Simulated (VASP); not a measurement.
These are PBEsol GGA, VASP's PBE PAW potentials (set 64) (plane waves; VASP) values and carry that method's errors.

VASP input:

### KPOINTS
```
k-points along high-symmetry lines
15
Line-mode
Reciprocal
  0.000000   0.000000   0.000000 ! GAMMA
  0.000000   0.500000   0.000000 ! X

  0.000000   0.500000   0.000000 ! X
  0.500000   0.500000   0.000000 ! M

  0.500000   0.500000   0.000000 ! M
  0.000000   0.000000   0.000000 ! GAMMA

  0.000000   0.000000   0.000000 ! GAMMA
  0.500000   0.500000   0.500000 ! R

  0.500000   0.500000   0.500000 ! R
  0.000000   0.500000   0.000000 ! X

  0.500000   0.500000   0.500000 ! R
  0.500000   0.500000   0.000000 ! M
```

**INCAR**
```
SYSTEM  =  V
PREC  =  Accurate; ENCUT  =  400; LREAL  =  .False.
LASPH  =  .True.; ICHARG  =  11
EDIFF  =  1E-7; NELM  =  100; ALGO  =  Normal
LMAXMIX  =  4
ISMEAR  =  0; SIGMA  =  0.05
GGA  =  PS
LWAVE  =  .False.; LCHARG  =  .False.; LORBIT  =  11
```

POSCAR:
```
V
2.4026090
  1.0000000604   0.0000000000   0.0000000000
  0.0000000000   1.0000000604   0.0000000000
  0.0000000000   0.0000000000   1.0000000604
V
1
Cartesian
  0.0000000000   0.0000000000   0.0000000000
```

POTCAR, in this order: V_sv (PBE.64 set). Program: vasp_std. Read from the step before: CHGCAR.

Output of the run:

### OUTCAR
```
 ion  position               nearest neighbor table
   1  0.000  0.000  0.000-
  LATTYP: Found a simple cubic cell.
 ALAT       =     2.4026091452
 Subroutine PRICEL returns:
 Original cell was already a primitive cell.
 Subroutine GETGRP returns: Found 48 space group operations
The static configuration has the point symmetry O_h .
The dynamic configuration has the point symmetry O_h .
 Subroutine INISYM returns: Found 48 space group operations
   k-points           NKPTS =     90   k-points in BZ     NKDIM =     90   number of bands    NBANDS=     10
   number of dos      NEDOS =    301   number of ions     NIONS =      1
   total plane-waves  NPLWV =   4096
   dimension x,y,z NGX =    16 NGY =   16 NGZ =   16
   dimension x,y,z NGXF=    32 NGYF=   32 NGZF=   32
   ions per type =               1
   PREC   = accura    normal or accurate (medium, high low for compatibility)
   ISTART =      0    job   : 0-new  1-cont  2-samecut
   ICHARG =     11    charge: 1-file 2-atom 10-const
   ISPIN  =      1    spin polarized calculation?
   LNONCOLLINEAR =      F non collinear calculations
   LSORBIT =      F    spin-orbit coupling
   INIWAV =      1    electr: 0-lowe 1-rand  2-diag
   ENCUT  =  400.0 eV  29.40 Ry    5.42 a.u.   3.92  3.92  3.92*2*pi/ulx,y,z
   NELM   =    100;   NELMIN=  2; NELMDL= -5     # of ELM steps
...
```

### OSZICAR
```
       N       E                     dE             d eps       ncg     rms          rms(c)
DAV:   1     0.746700795495E+02    0.74670E+02   -0.66013E+03  1800   0.120E+03
DAV:   2    -0.990141901827E+01   -0.84571E+02   -0.82220E+02  1854   0.334E+02
DAV:   3    -0.111436256192E+02   -0.12422E+01   -0.12236E+01  1946   0.478E+01
DAV:   4    -0.111516866524E+02   -0.80610E-02   -0.80598E-02  1872   0.388E+00
DAV:   5    -0.111517591738E+02   -0.72521E-04   -0.72521E-04  1944   0.374E-01
DAV:   6    -0.111517604573E+02   -0.12836E-05   -0.12833E-05  1882   0.457E-02
DAV:   7    -0.111517604884E+02   -0.31073E-07   -0.32375E-07  1690   0.637E-03
   1 F= -.11151760E+02 E0= -.11151323E+02  d E =-.874630E-03
```

### OUTCAR
```
 val. band max:        9.0624474785   @ k =   0.2143   0.2143   0.2143

 cond. band min:       9.1241159782   @ k =   0.0000   0.3571   0.0000



 k-point     1 :       0.0000    0.0000    0.0000
  band No.  band energies     occupation
      1     -54.2259      2.00000
      2     -27.4751      2.00000
      3     -27.4751      2.00000
      4     -27.4751      2.00000
      5       2.8755      2.00000
      6       7.0775      2.00000
      7       7.0775      2.00000
      8      13.1280      0.00000
      9      13.1280      0.00000
     10      13.1280      0.00000

 k-point     2 :       0.0000    0.0357    0.0000
  band No.  band energies     occupation
      1     -54.2234      2.00000
      2     -27.4916      2.00000
      3     -27.4737      2.00000
      4     -27.4737      2.00000
      5       2.9158      2.00000
      6       7.0871      2.00000
      7       7.1092      2.00000
      8      13.0953      0.00000
      9      13.0953      0.00000
     10      13.1304      0.00000

 k-point     3 :       0.0000    0.0714    0.0000
  band No.  band energies     occupation
      1     -54.2159      2.00000
      2     -27.5402      2.00000
      3     -27.4695      2.00000
      4     -27.4695      2.00000
      5       3.0352      2.00000
      6       7.1154      2.00000
      7       7.2030      2.00000
      8      12.9999      0.00000
      9      12.9999      0.00000
     10      13.1377      0.00000

 k-point     4 :       0.0000    0.1071    0.0000
  band No.  band energies     occupation
      1     -54.2039      2.00000
      2     -27.6181      2.00000
      3     -27.4628      2.00000
      4     -27.4628      2.00000
      5       3.2295      2.00000
      6       7.1613      2.00000
      7       7.3559      2.00000
      8      12.8496      0.00000
      9      12.8496      0.00000
     10      13.1493      0.00000

 k-point     5 :       0.0000    0.1429    0.0000
  band No.  band energies     occupation
...
```

The density is held fixed in this step, so its total energy and stress have no physical meaning. The crystal is a metal: the small step between "val. band max" and "cond. band min" is only the spacing of levels at the sampled k-points, not a band gap. The occupations come from filling the points of the path alone, not a full mesh.

The structure was generated: V was put into the simple-cubic type (Pm-3m), which need not be its known phase. It was relaxed first, which changed the volume by -10 %. The run is not spin-polarised, so no magnetic state was tried.
